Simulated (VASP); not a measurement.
OSZICAR of a VASP run on TaC (rock salt):

**OSZICAR**
```
       N       E                     dE             d eps       ncg     rms          rms(c)
DAV:   1     0.775434687844E+02    0.77543E+02   -0.82373E+03  2288   0.132E+03
DAV:   2    -0.213186170182E+02   -0.98862E+02   -0.94817E+02  2617   0.311E+02
DAV:   3    -0.247117688215E+02   -0.33932E+01   -0.33316E+01  2916   0.522E+01
DAV:   4    -0.247670637493E+02   -0.55295E-01   -0.54927E-01  2772   0.600E+00
DAV:   5    -0.247681345158E+02   -0.10708E-02   -0.10660E-02  2901   0.632E-01    0.214E+01
DAV:   6    -0.214128478010E+02    0.33553E+01   -0.17185E+01  2531   0.314E+01    0.790E+00
DAV:   7    -0.213415736571E+02    0.71274E-01   -0.41035E-01  2619   0.541E+00    0.500E+00
DAV:   8    -0.213182606563E+02    0.23313E-01   -0.92856E-02  2462   0.301E+00    0.439E-01
DAV:   9    -0.213168647315E+02    0.13959E-02   -0.14069E-02  2634   0.782E-01    0.242E-01
DAV:  10    -0.213165481987E+02    0.31653E-03   -0.23759E-03  2613   0.409E-01    0.334E-02
DAV:  11    -0.213165328671E+02    0.15332E-04   -0.89787E-05  2756   0.101E-01    0.201E-02
DAV:  12    -0.213165308187E+02    0.20484E-05   -0.71334E-06  2778   0.280E-02    0.846E-03
DAV:  13    -0.213165304524E+02    0.36631E-06   -0.41959E-07  2519   0.778E-03    0.524E-04
DAV:  14    -0.213165304341E+02    0.18273E-07   -0.16042E-08  1294   0.121E-03
   1 F= -.21316530E+02 E0= -.21316310E+02  d E =-.661416E-03
```

Which electronic solver shows in the log?

It is blocked Davidson (ALGO = Normal, or the opening steps of other solvers). The INCAR had ALGO = Normal.

Can the final energy be trusted as converged?

The run converged. It stopped with EDIFF = 1E-7, NELM = 100 (revPBE GGA, plane waves, VASP's PBE PAW potentials (set 64)).

The compound is TaC in the rock salt structure. This cell is one point of a volume scan, at 1.06 of the reference volume. The electron count is odd and the run is not spin-polarised, which forces a metal.
